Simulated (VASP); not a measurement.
Method: PBEsol GGA, VASP's PBE PAW potentials (set 64) (plane waves; VASP).

VASP input:

### POSCAR
```
MgSe
1
   -0.0000000000     2.8834250080     2.8834250080
    2.8834250080     0.0000000000     2.8834250080
    2.8834250080     2.8834250080     0.0000000000
Mg Se
1 1
Direct
  0.0000000000   0.0000000000   0.0000000000
  0.2500000000   0.2500000000   0.2500000000
```

### KPOINTS
```
Automatic mesh
0
Gamma
8 8 8
0 0 0
```

**INCAR**
```
PSTRESS = 50
LASPH = T   # aspherical one-centre terms
SYSTEM = MgSe
SIGMA = 0.05
PREC = Accurate
IBRION = 2   # conjugate gradients
LWAVE = F
NSW = 40   # most ionic steps
LCHARG = F
ISMEAR = 0
ALGO = Normal   # blocked Davidson
GGA = PS   # PBEsol
ENCUT = 500   # plane-wave cut-off (eV)
ISIF = 3
LREAL = F   # projection in real space or not
EDIFF = 1E-6   # SCF stop (eV)
EDIFFG = -0.02
LMAXMIX = 4
NELM = 100   # most electronic steps
```

POTCAR, in this order: Mg Se (PBE.64 set). Program: vasp_std.

Problem. Predict the energy per atom (σ→0) and band gap (on the k-mesh).

Solution. 
The energy per atom (σ→0) is -3.971 eV/atom and the band gap (on the k-mesh) is 2.91 eV.

File OSZICAR:
```
...
DAV:   6    -0.798651149997E+01    0.30838E+00   -0.68022E-01   464   0.379E+00    0.189E+00
DAV:   7    -0.794127508541E+01    0.45236E-01   -0.25375E-01   544   0.243E+00    0.976E-01
DAV:   8    -0.794228106170E+01   -0.10060E-02   -0.72296E-03   480   0.620E-01    0.252E-01
DAV:   9    -0.794221136775E+01    0.69694E-04   -0.16995E-04   696   0.911E-02    0.147E-01
DAV:  10    -0.794226533567E+01   -0.53968E-04   -0.23313E-04   528   0.860E-02    0.190E-02
DAV:  11    -0.794226261139E+01    0.27243E-05   -0.28875E-05   528   0.261E-02    0.128E-02
DAV:  12    -0.794226311641E+01   -0.50502E-06   -0.90915E-07   552   0.658E-03
   1 F= -.64459744E+01 E0= -.64459744E+01  d E =-.644597E+01
```

The structure was generated: MgSe was put into the zinc blende type (F-43m), which need not be its known phase. It was relaxed first under an external pressure of 5 GPa. With PSTRESS set, F and E0 in the last line of OSZICAR are enthalpies (they include the PV term); the energy per atom given above leaves that term out.
